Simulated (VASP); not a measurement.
Elastic constants (GPa) of a crystal from LDA (Ceperley-Alder, Perdew-Zunger), VASP's LDA PAW potentials (set 64) (VASP 6.6.1):

```json
[
 {"": "xx", "xx": "67.9", "yy": "52.9", "zz": "52.9", "yz": "0.0", "xz": "0.0", "xy": "0.0"},
 {"": "yy", "xx": "52.9", "yy": "67.9", "zz": "52.9", "yz": "0.0", "xz": "0.0", "xy": "0.0"},
 {"": "zz", "xx": "52.9", "yy": "52.9", "zz": "67.9", "yz": "0.0", "xz": "0.0", "xy": "0.0"},
 {"": "yz", "xx": "0.0", "yy": "0.0", "zz": "0.0", "yz": "23.0", "xz": "0.0", "xy": "0.0"},
 {"": "xz", "xx": "0.0", "yy": "0.0", "zz": "0.0", "yz": "0.0", "xz": "23.0", "xy": "0.0"},
 {"": "xy", "xx": "0.0", "yy": "0.0", "zz": "0.0", "yz": "0.0", "xz": "0.0", "xy": "23.0"}
]
```

Finite-difference elastic constants of metals are sensitive to mesh and smearing; shear constants can be off by tens of GPa.

Question: Work out the Voigt, Reuss and Hill moduli, Young's modulus and Poisson's ratio.

Answer: All eigenvalues are positive (smallest 15.0 GPa), so the crystal is stable. K_V = (C11+C22+C33+2(C12+C13+C23))/9 = (203.7 + 2×158.7)/9 = 57.9 GPa; G_V = (203.7 − 158.7 + 3×69.0)/15 = 16.8 GPa. From the compliances, K_R = 57.9 GPa and G_R = 12.6 GPa. Hill: K = 57.9 GPa, G = 14.7 GPa, E = 9KG/(3K+G) = 40.6 GPa, ν = (3K−2G)/(2(3K+G)) = 0.383. K/G = 3.94, above Pugh's 1.75; universal anisotropy A^U = 1.67.

Question: With a density of 8.26 g/cm³, what are the mean sound speeds?

Answer: v_l = √((K+4G/3)/ρ) = 3.06 km/s and v_t = √(G/ρ) = 1.33 km/s. The crystal is HgSe (zinc blende), cubic.

The compound is HgSe in the zinc blende structure. The cell was not relaxed at this level.
